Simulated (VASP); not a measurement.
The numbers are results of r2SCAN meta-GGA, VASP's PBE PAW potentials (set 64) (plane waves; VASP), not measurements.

VASP input:

**INCAR**
```
ISMEAR  =  1   ! Methfessel-Paxton
SIGMA  =  0.1   ! width (eV)
LREAL  =  F   ! projection in real space or not
ENCUT  =  480   ! plane-wave cut-off (eV)
SYSTEM  =  Sn
EDIFF  =  1E-7
LASPH  =  T
PREC  =  Accurate
ALGO  =  Normal
LWAVE  =  F
LMIXTAU  =  T
METAGGA  =  R2SCAN
LMAXMIX  =  4   ! l cut-off of mixed one-centre charges
NELM  =  100
ISIF  =  2   ! forces and stress, cell fixed
LCHARG  =  F
```

POSCAR:
```
Sn
4.6187030
  0.0000000000   0.7071068555   0.7071068555
  0.7071068555   0.0000000000   0.7071068555
  0.7071068555   0.7071068555   0.0000000000
Sn
2
Cart
  0.0000000000   0.0000000000   0.0000000000
  0.3535534278   0.3535534278   0.3535534278
```

### KPOINTS
```
Automatic mesh
0
Gamma
10 10 10
0 0 0
```

POTCAR, in this order: Sn_d (PBE.64 set). Program: vasp_std.

Output

OUTCAR:
```
 ion  position               nearest neighbor table
   1  0.000  0.000  0.000-   2 2.83   2 2.83   2 2.83   2 2.83
   2  0.250  0.250  0.250-   1 2.83   1 2.83   1 2.83   1 2.83
  LATTYP: Found a face centered cubic cell.
 ALAT       =     6.5318331098
 Subroutine PRICEL returns:
 Original cell was already a primitive cell.
 Subroutine GETGRP returns: Found 48 space group operations
The static configuration has the point symmetry T_d .
 The point group associated with its full space group is O_h .
The dynamic configuration has the point symmetry T_d .
 Subroutine INISYM returns: Found 48 space group operations
 Subroutine IBZKPT returns following result:
 Found     47 irreducible k-points:

 Following reciprocal coordinates:
            Coordinates               Weight
  0.000000  0.000000  0.000000      1.000000
  0.100000  0.000000  0.000000      8.000000
  0.200000  0.000000  0.000000      8.000000
  0.300000  0.000000  0.000000      8.000000
  0.400000  0.000000  0.000000      8.000000
  0.500000  0.000000  0.000000      4.000000
  0.100000  0.100000  0.000000      6.000000
  0.200000  0.100000  0.000000     24.000000
  0.300000  0.100000  0.000000     24.000000
  0.400000  0.100000  0.000000     24.000000
  0.500000  0.100000  0.000000     24.000000
 -0.400000  0.100000  0.000000     24.000000
 -0.300000  0.100000  0.000000     24.000000
 -0.200000  0.100000  0.000000     24.000000
 -0.100000  0.100000  0.000000     12.000000
  0.200000  0.200000  0.000000      6.000000
  0.300000  0.200000  0.000000     24.000000
  0.400000  0.200000  0.000000     24.000000
  0.500000  0.200000  0.000000     24.000000
 -0.400000  0.200000  0.000000     24.000000
 -0.300000  0.200000  0.000000     24.000000
 -0.200000  0.200000  0.000000     12.000000
  0.300000  0.300000  0.000000      6.000000
  0.400000  0.300000  0.000000     24.000000
  0.500000  0.300000  0.000000     24.000000
 -0.400000  0.300000  0.000000     24.000000
 -0.300000  0.300000  0.000000     12.000000
  0.400000  0.400000  0.000000      6.000000
  0.500000  0.400000  0.000000     24.000000
 -0.400000  0.400000  0.000000     12.000000
  0.500000  0.500000  0.000000      3.000000
  0.300000  0.200000  0.100000     24.000000
  0.400000  0.200000  0.100000     48.000000
  0.500000  0.200000  0.100000     48.000000
 -0.400000  0.200000  0.100000     24.000000
  0.400000  0.300000  0.100000     24.000000
  0.500000  0.300000  0.100000     48.000000
 -0.400000  0.300000  0.100000     48.000000
 -0.300000  0.300000  0.100000     48.000000
 -0.200000  0.300000  0.100000     24.000000
   k-points           NKPTS =     47   k-points in BZ     NKDIM =     47   number of bands    NBANDS=     18
   number of dos      NEDOS =    301   number of ions     NIONS =      2
   total plane-waves  NPLWV =  46656
   dimension x,y,z NGX =    36 NGY =   36 NGZ =   36
   dimension x,y,z NGXF=    72 NGYF=   72 NGZF=   72
   ions per type =               2
   PREC   = accura    normal or accurate (medium, high low for compatibility)
   ISTART =      0    job   : 0-new  1-cont  2-samecut
   ICHARG =      2    charge: 1-file 2-atom 10-const
   ISPIN  =      1    spin polarized calculation?
   LNONCOLLINEAR =      F non collinear calculations
   LSORBIT =      F    spin-orbit coupling
   INIWAV =      1    electr: 0-lowe 1-rand  2-diag
   ENCUT  =  480.0 eV  35.28 Ry    5.94 a.u.   8.25  8.25  8.25*2*pi/ulx,y,z
   NELM   =    100;   NELMIN=  2; NELMDL= -5     # of ELM steps
   EDIFF  = 0.1E-06   stopping-criterion for ELM
   LREAL  =      F    real-space projection
   NLSPLINE    = F    spline interpolate recip. space projectors
...
```

### OSZICAR
```
       N       E                     dE             d eps       ncg     rms          rms(c)
DAV:   1     0.161950696778E+03    0.16195E+03   -0.14802E+04  1694   0.215E+03
DAV:   2    -0.336128154547E+02   -0.19556E+03   -0.19348E+03  1700   0.434E+02
DAV:   3    -0.530444023169E+02   -0.19432E+02   -0.19318E+02  1906   0.148E+02
DAV:   4    -0.536827190465E+02   -0.63832E+00   -0.63713E+00  1884   0.291E+01
DAV:   5    -0.537102191214E+02   -0.27500E-01   -0.27499E-01  2338   0.554E+00    0.483E+00
DAV:   6    -0.495953232965E+02    0.41149E+01   -0.13998E+00  1840   0.218E+01    0.232E+00
DAV:   7    -0.490454491954E+02    0.54987E+00   -0.51637E-01  1770   0.899E+00    0.917E-01
DAV:   8    -0.495408298854E+02   -0.49538E+00   -0.37325E-01  1700   0.598E+00    0.372E-01
DAV:   9    -0.494784138694E+02    0.62416E-01   -0.20828E-02  1740   0.132E+00    0.257E-01
DAV:  10    -0.494760234958E+02    0.23904E-02   -0.26977E-03  1750   0.553E-01    0.227E-01
DAV:  11    -0.494826522103E+02   -0.66287E-02   -0.58146E-03  1704   0.852E-01    0.472E-02
DAV:  12    -0.494892410184E+02   -0.65888E-02   -0.20946E-03  1702   0.531E-01    0.313E-02
DAV:  13    -0.494897782911E+02   -0.53727E-03   -0.13474E-04  1882   0.107E-01    0.266E-02
DAV:  14    -0.494903621950E+02   -0.58390E-03   -0.38853E-04  1696   0.225E-01    0.663E-03
DAV:  15    -0.494903586981E+02    0.34969E-05   -0.33335E-05  1730   0.677E-02    0.218E-03
DAV:  16    -0.494904034777E+02   -0.44780E-04   -0.17522E-05  1692   0.359E-02    0.148E-03
DAV:  17    -0.494904062231E+02   -0.27453E-05   -0.83941E-07  1396   0.104E-02    0.170E-03
DAV:  18    -0.494904059544E+02    0.26865E-06   -0.56106E-08  1166   0.326E-03    0.207E-03
DAV:  19    -0.494904064762E+02   -0.52179E-06   -0.40033E-07  1314   0.506E-03    0.510E-04
DAV:  20    -0.494904064781E+02   -0.18977E-08   -0.11401E-08   848   0.136E-03
   1 F= -.49490406E+02 E0= -.49490428E+02  d E =0.641233E-04
```

File OUTCAR:
```
------------------------ aborting loop because EDIFF is reached ----------------------------------------
  FORCE on cell =-STRESS in cart. coord.  units (eV):
  Direction    XX          YY          ZZ          XY          YZ          ZX
  --------------------------------------------------------------------------------------
  Total        0.3024730      0.3024730      0.3024730      0.0000000      0.0000000     -0.0000000
  in kB        6.9558774      6.9558774      6.9558774      0.0000000      0.0000000     -0.0000000
  external PRESSURE =       6.9558774 kB  Pullay stress =       0.0000000 kB
  volume of cell :       69.67
      direct lattice vectors                 reciprocal lattice vectors
     0.000000000  3.265916555  3.265916555    -0.153096379  0.153096379  0.153096379
     3.265916555  0.000000000  3.265916555     0.153096379 -0.153096379  0.153096379
     3.265916555  3.265916555  0.000000000     0.153096379  0.153096379 -0.153096379
 POSITION                                       TOTAL-FORCE (eV/Angst)
 -----------------------------------------------------------------------------------
      0.00000      0.00000      0.00000        -0.000000     -0.000000     -0.000000
      1.63296      1.63296      1.63296         0.000000      0.000000      0.000000
 -----------------------------------------------------------------------------------
    total drift:                                0.000000      0.000000      0.000000
  FREE ENERGIE OF THE ION-ELECTRON SYSTEM (eV)
  ---------------------------------------------------
  free  energy   TOTEN  =       -49.4904064781 eV

  energy  without entropy=      -49.4904706014  energy(sigma->0) =      -49.49042785
```
(Selected blocks of OUTCAR.)

The compound is Sn in the diamond structure, grey tin, stable below 13 °C. This cell was strained or had an atom moved on purpose.
